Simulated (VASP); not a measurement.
OSZICAR of a VASP run on HgBr$_{2}$ (sg36):

**OSZICAR**
```
...
RMM:  12    -0.238631400156E+03    0.12318E-06   -0.96073E-05  1990   0.497E-03
 Linear response G [H, r] |phi>, progress :
  Direction:   3
       N       E                     dE             d eps       ncg     rms
RMM:   1    -0.249578061062E+03   -0.24958E+03    0.19821E+02  3497   0.962E+01
RMM:   2    -0.239424273762E+03    0.10154E+02   -0.27023E+01  2562   0.239E+01
RMM:   3    -0.239690013194E+03   -0.26574E+00   -0.87479E-01  2639   0.296E+00
RMM:   4    -0.239704842549E+03   -0.14829E-01   -0.31316E-02  2698   0.496E-01
RMM:   5    -0.239705196372E+03   -0.35382E-03   -0.14344E-03  2688   0.101E-01
RMM:   6    -0.239705231685E+03   -0.35312E-04    0.20159E-04  2740   0.251E-02
RMM:   7    -0.239705231068E+03    0.61677E-06    0.31459E-04  2796   0.104E-02
RMM:   8    -0.239705218733E+03    0.12334E-04    0.47861E-04  2521   0.724E-03
RMM:   9    -0.239705254410E+03   -0.35677E-04    0.62448E-05  2177   0.658E-03
RMM:  10    -0.239705254403E+03    0.71680E-08    0.29407E-04  2182   0.643E-03
RMM:  11    -0.239705255522E+03   -0.11196E-05    0.91194E-05  1977   0.638E-03
RMM:  12    -0.239705256313E+03   -0.79012E-06    0.22301E-06  1898   0.638E-03
 Linear response to external field (no local field effect), progress :
  Direction:   1
       N       E                     dE             d eps       ncg     rms          rms(c)
RMM:   1    -0.175347924566E+01   -0.17535E+01   -0.63651E+00  2808   0.440E+00
RMM:   2    -0.185496928012E+01   -0.10149E+00   -0.61078E-02  2610   0.834E-01
RMM:   3    -0.185686838038E+01   -0.18991E-02   -0.16960E-03  2646   0.104E-01
RMM:   4    -0.185693601888E+01   -0.67638E-04   -0.71583E-05  2697   0.192E-02
RMM:   5    -0.185693854797E+01   -0.25291E-05   -0.58741E-06  2641   0.401E-03
RMM:   6    -0.185693874131E+01   -0.19334E-06   -0.16708E-06  2087   0.130E-03
RMM:   7    -0.185693875021E+01   -0.88971E-08   -0.14004E-06  1779   0.735E-04
RMM:   8    -0.185693875188E+01   -0.16700E-08   -0.14052E-06  1555   0.615E-04
RMM:   9    -0.185693875827E+01   -0.63888E-08   -0.15335E-06  1429   0.588E-04
RMM:  10    -0.185693875934E+01   -0.10691E-08   -0.19142E-06  1357   0.582E-04
RMM:  11    -0.185693875536E+01    0.39808E-08   -0.20165E-06  1358   0.582E-04
 Linear response to external field (no local field effect), progress :
  Direction:   2
       N       E                     dE             d eps       ncg     rms          rms(c)
RMM:   1    -0.242296881999E+01   -0.24230E+01   -0.10821E+01  2869   0.496E+00
RMM:   2    -0.251622924473E+01   -0.93260E-01   -0.91289E-02  2625   0.103E+00
RMM:   3    -0.251941052140E+01   -0.31813E-02   -0.25555E-03  2644   0.134E-01
RMM:   4    -0.251950400200E+01   -0.93481E-04   -0.92582E-05  2679   0.241E-02
RMM:   5    -0.251950678873E+01   -0.27867E-05   -0.57668E-06  2686   0.466E-03
RMM:   6    -0.251950696172E+01   -0.17300E-06   -0.15116E-06  2112   0.129E-03
RMM:   7    -0.251950696882E+01   -0.70913E-08   -0.13139E-06  1803   0.620E-04
RMM:   8    -0.251950696969E+01   -0.87198E-09   -0.13129E-06  1578   0.486E-04
RMM:   9    -0.251950696557E+01    0.41175E-08   -0.12296E-06  1367   0.458E-04
RMM:  10    -0.251950696582E+01   -0.24742E-09   -0.76560E-07  1306   0.454E-04
RMM:  11    -0.251950696921E+01   -0.33970E-08   -0.68561E-07  1292   0.455E-04
 Linear response to external field (no local field effect), progress :
  Direction:   3
       N       E                     dE             d eps       ncg     rms          rms(c)
RMM:   1    -0.217267335016E+01   -0.21727E+01   -0.93046E+00  2932   0.480E+00
RMM:   2    -0.228854150903E+01   -0.11587E+00   -0.77490E-02  2618   0.969E-01
RMM:   3    -0.229106093871E+01   -0.25194E-02   -0.26078E-03  2640   0.127E-01
RMM:   4    -0.229115592732E+01   -0.94989E-04   -0.94261E-05  2691   0.238E-02
RMM:   5    -0.229115912688E+01   -0.31996E-05   -0.87278E-06  2670   0.482E-03
RMM:   6    -0.229115939837E+01   -0.27149E-06   -0.28238E-06  2042   0.146E-03
RMM:   7    -0.229115941537E+01   -0.16990E-07   -0.26010E-06  1726   0.773E-04
RMM:   8    -0.229115942688E+01   -0.11516E-07   -0.29067E-06  1489   0.631E-04
RMM:   9    -0.229115943070E+01   -0.38217E-08   -0.15997E-06  1295   0.599E-04
RMM:  10    -0.229115942394E+01    0.67667E-08   -0.63936E-06  1243   0.594E-04
RMM:  11    -0.229115942700E+01   -0.30653E-08   -0.48743E-06  1234   0.593E-04
 Linear response to external field, progress :
  Direction:   1
       N       E                     dE             d eps       ncg     rms          rms(c)
RMM:   1    -0.175347924566E+01   -0.17535E+01   -0.63651E+00  2808   0.440E+00
RMM:   2    -0.185496949698E+01   -0.10149E+00   -0.61081E-02  2610   0.834E-01    0.256E+00
RMM:   3    -0.171218068437E+01    0.14279E+00   -0.20929E-01  2281   0.182E+00    0.128E+00
RMM:   4    -0.175074616770E+01   -0.38565E-01   -0.17894E-01  2449   0.165E+00    0.317E-01
RMM:   5    -0.179701253311E+01   -0.46266E-01   -0.50053E-03  2620   0.368E-01    0.531E-02
RMM:   6    -0.179781761856E+01   -0.80509E-03   -0.13946E-04  2623   0.510E-02    0.284E-02
RMM:   7    -0.180126197311E+01   -0.34444E-02   -0.72356E-05  2580   0.420E-02    0.492E-03
RMM:   8    -0.180084963669E+01    0.41234E-03    0.21616E-06  2695   0.555E-03    0.198E-03
RMM:   9    -0.180100614383E+01   -0.15651E-03    0.71941E-07  2413   0.491E-03    0.697E-04
RMM:  10    -0.180098526231E+01    0.20882E-04    0.23991E-07  2727   0.139E-03    0.239E-04
RMM:  11    -0.180098888025E+01   -0.36179E-05   -0.19144E-07  2487   0.883E-04    0.772E-05
RMM:  12    -0.180098950450E+01   -0.62426E-06    0.18065E-06  2079   0.562E-04    0.210E-05
RMM:  13    -0.180098908358E+01    0.42092E-06   -0.53142E-07  1494   0.519E-04    0.344E-06
 Linear response to external field, progress :
  Direction:   2
       N       E                     dE             d eps       ncg     rms          rms(c)
RMM:   1    -0.242296881999E+01   -0.24230E+01   -0.10821E+01  2869   0.496E+00
RMM:   2    -0.251622957006E+01   -0.93261E-01   -0.91294E-02  2624   0.103E+00    0.359E+00
RMM:   3    -0.225332018627E+01    0.26291E+00   -0.42421E-01  2642   0.202E+00    0.183E+00
RMM:   4    -0.227707463245E+01   -0.23754E-01   -0.15801E-01  2667   0.122E+00    0.627E-01
RMM:   5    -0.231962236090E+01   -0.42548E-01   -0.22593E-02  2635   0.440E-01    0.142E-01
RMM:   6    -0.233231132084E+01   -0.12689E-01   -0.68443E-03  2683   0.132E-01    0.456E-02
RMM:   7    -0.233853657680E+01   -0.62253E-02   -0.19568E-03  2646   0.629E-02    0.231E-02
RMM:   8    -0.233871889352E+01   -0.18232E-03   -0.10086E-03  2609   0.224E-02    0.598E-03
RMM:   9    -0.233917693080E+01   -0.45804E-03   -0.41331E-04  2634   0.114E-02    0.312E-03
RMM:  10    -0.233890892911E+01    0.26800E-03   -0.13233E-04  2525   0.555E-03    0.150E-03
RMM:  11    -0.233883315926E+01    0.75770E-04   -0.57617E-05  2678   0.235E-03    0.416E-04
RMM:  12    -0.233882235143E+01    0.10808E-04   -0.13501E-04  2697   0.928E-04    0.176E-04
RMM:  13    -0.233882462603E+01   -0.22746E-05   -0.15189E-04  2463   0.659E-04    0.503E-05
RMM:  14    -0.233881482587E+01    0.98002E-05   -0.42355E-05  2058   0.505E-04    0.251E-05
RMM:  15    -0.233881202944E+01    0.27964E-05   -0.60590E-06  1854   0.477E-04    0.705E-06
 Linear response to external field, progress :
  Direction:   3
       N       E                     dE             d eps       ncg     rms          rms(c)
RMM:   1    -0.217267335016E+01   -0.21727E+01   -0.93046E+00  2932   0.480E+00
RMM:   2    -0.228854052534E+01   -0.11587E+00   -0.77479E-02  2620   0.969E-01    0.351E+00
RMM:   3    -0.172070515573E+01    0.56784E+00   -0.90100E-01  2460   0.299E+00    0.172E+00
RMM:   4    -0.169628860559E+01    0.24417E-01   -0.20430E-01  2540   0.149E+00    0.907E-01
RMM:   5    -0.173811554223E+01   -0.41827E-01   -0.32130E-02  2578   0.736E-01    0.174E-01
RMM:   6    -0.174522088183E+01   -0.71053E-02   -0.31271E-03  2609   0.162E-01    0.103E-01
RMM:   7    -0.175754834573E+01   -0.12327E-01   -0.11133E-03  2610   0.150E-01    0.439E-02
RMM:   8    -0.175840960500E+01   -0.86126E-03   -0.10508E-04  2413   0.328E-02    0.132E-02
RMM:   9    -0.175913733293E+01   -0.72773E-03   -0.39526E-05  2596   0.205E-02    0.411E-03
RMM:  10    -0.175908905560E+01    0.48277E-04   -0.99235E-06  2676   0.680E-03    0.149E-03
RMM:  11    -0.175909047884E+01   -0.14232E-05   -0.11103E-05  2606   0.177E-03    0.395E-04
RMM:  12    -0.175906592677E+01    0.24552E-04    0.22564E-05  2681   0.133E-03    0.203E-04
RMM:  13    -0.175906869347E+01   -0.27667E-05   -0.44825E-06  2468   0.572E-04    0.100E-04
RMM:  14    -0.175906598700E+01    0.27065E-05   -0.48304E-06  2025   0.510E-04    0.215E-05
RMM:  15    -0.175906542967E+01    0.55733E-06   -0.29287E-07  1467   0.465E-04    0.472E-06
```

### Question
Which electronic solver shows in the log?

### Answer
It is RMM-DIIS, which VASP uses here for the linear response. The INCAR had ALGO = Normal, which sets blocked Davidson for the ground state, so these lines don't point to ALGO = Fast or VeryFast.

### Question
Did the self-consistent response to the field finish before the step limit, and is its E the crystal's total energy?

### Answer
It finished: the three directions stopped after 13, 15 and 15 steps. E is the energy of the response, not the crystal's total energy. The settings were EDIFF = 1E-8, NELM = 100 (PBEsol GGA, plane waves, VASP's PBE PAW potentials (set 64)).

The compound is HgBr2 in the sg36 structure. It was relaxed first.
